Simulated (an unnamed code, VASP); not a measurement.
One calculation of H, two programs

```
H
1.0
    10.00000    0.00000    0.00000
     0.00000   10.50000    0.00000
     0.00000    0.00000   11.00000
H
2
Direct
  0.50000 0.50000 0.46520
  0.50000 0.50000 0.53480
```

Alike in both runs: functional LDA; k mesh 1 × 1 × 1; occupations gaussian, width 0.01 eV; no spin polarisation.

The unnamed code relaxed the structure, and its values are those at the end. VASP's run is a single point on that final structure, the one shown.

|  | VASP | unnamed code |
| --- | --- | --- |
| version | VASP 6.6.1 | unnamed code |
| potentials or method | VASP PAW LDA potentials, release 64 (H) | scalar-relativistic, plane waves, PAW |
| plane-wave cutoff (eV) | 400 | 420 |
| valence electrons in the cell | 2 | 2 |

```tsv
	VASP	unnamed code	unnamed code less VASP
gap on the k mesh at the Fermi level (eV)	10.00	9.99	-0.003
rms of the force components (eV/Å)	0.018	0.001	-0.0171
```

The unnamed code warns that its potentials were made for another functional, while VASP's fit it. LDA's correlation is that of Perdew and Zunger in VASP and of Perdew and Wang (1992) in the unnamed code. The unnamed code's warnings: stress scf threshold loose.

How long it took:

|  | unnamed code | VASP |
| --- | --- | --- |
| wall time | 13 s | not given |
| run on | 2 threads | 1 core |
| processor | AMD EPYC (Zen 3) | Intel Xeon 8481C |
| launch command | `dft run input.yaml --threads 2 --pin off --max-ram 5120MiB --backend cpu --events-out ev --progress --plain --runs-dir out` | `mpirun -np 1 vasp_gam > vasp.out` |

Each time is that of a single run on a host shared with other jobs, which can slow it. The unnamed code's time covers its whole relaxation, of 4 steps. The unnamed code was a development build.
